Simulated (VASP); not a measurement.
Wanted: the native input for a VASP 6.6.1 run.

- Task: relaxation of cell and atoms
- Functional: PBE
- Potentials or basis: VASP PAW PBE potentials, release 64 (Ta_pv, Si, N)
- Cutoff: 520 eV
- k mesh: 5 × 5 × 2
- Occupations: gaussian, width 0.15 eV
- Spin: no spin polarisation
- Further INCAR settings: PREC = Normal; LREAL = Auto; ALGO = Fast; EDIFF = 0.0001; IBRION = 2; EDIFFG = -0.08; NSW = 24; ISIF = 3

The structure of Ta2SiN2 lies in POSCAR:

```
Ta2SiN2
1.0
    3.3740269200      0.0000000000      0.0000000000
   -1.6870134600      2.9219930200      0.0000000000
    0.0000000000      0.0000000000     12.0012057100
Ta Si N
4 2 4
Direct
    0.3333333300      0.6666666700      0.8929799800
    0.6666666700      0.3333333300      0.3929799800
    0.3333333300      0.6666666700      0.6070200200
    0.6666666700      0.3333333300      0.1070200200
    0.0000000000      0.0000000000      0.2500000000
    0.0000000000      0.0000000000      0.7500000000
    0.3333333300      0.6666666700      0.0661000000
    0.6666666700      0.3333333300      0.5661000000
    0.3333333300      0.6666666700      0.4339000000
    0.6666666700      0.3333333300      0.9339000000
```

The cell was built by a generator and needn't be a form met in nature.

One way to write it, as run:

INCAR

```
ALGO = Fast ; EDIFF = 1E-4
EDIFFG = -0.08 ; ENCUT = 520
GGA = PE ; IBRION = 2
ISIF = 3 ; ISMEAR = 0
KPAR = 2 ; LASPH = T
LCHARG = F ; LREAL = Auto
LWAVE = F ; NELM = 60
NSW = 24 ; PREC = Normal
SIGMA = 0.15
```

KPOINTS

```
k-points
0
Gamma
  5 5 2
```

Potentials or basis: VASP PAW PBE potentials, release 64 (Ta_pv, Si, N).

Launch:

```sh
$ cat potpaw_PBE.64/Ta_pv/POTCAR potpaw_PBE.64/Si/POTCAR potpaw_PBE.64/N/POTCAR > POTCAR
$ mpirun -np 2 vasp_std > vasp.out
```

Results of the run:

```yaml
Relaxed_volume: 13.48 Å³/atom
Relaxed_cell: a = 3.488 Å, b = 3.488 Å, c = 12.795 Å, α = 90.00°, β = 90.00°, γ = 120.00°
Space_group_after_relaxing_to_0.05_Å: P6_3/mmc (No. 194)
Energy_gained_by_relaxing: 172.3 meV/atom
Ionic_steps: 9
Pressure_after_relaxing: -0.4 GPa
Largest_force_after_relaxing: 0.015 eV/Å
Band_gap_on_the_k_mesh: none (metal or under the smearing width)
```

Caveat: the k mesh is coarse (spacing up to 0.43 Å⁻¹), so the values aren't converged; the relaxation stopped at a loose force limit of 0.08 eV/Å, so its end isn't a converged minimum.

It took 2.9 min on 2 MPI ranks on Intel(R) Xeon(R) Platinum 8259CL CPU @ 2.50GHz (Skylake/Cascade Lake), with other jobs on the host, peak memory 0.19 GiB a rank.
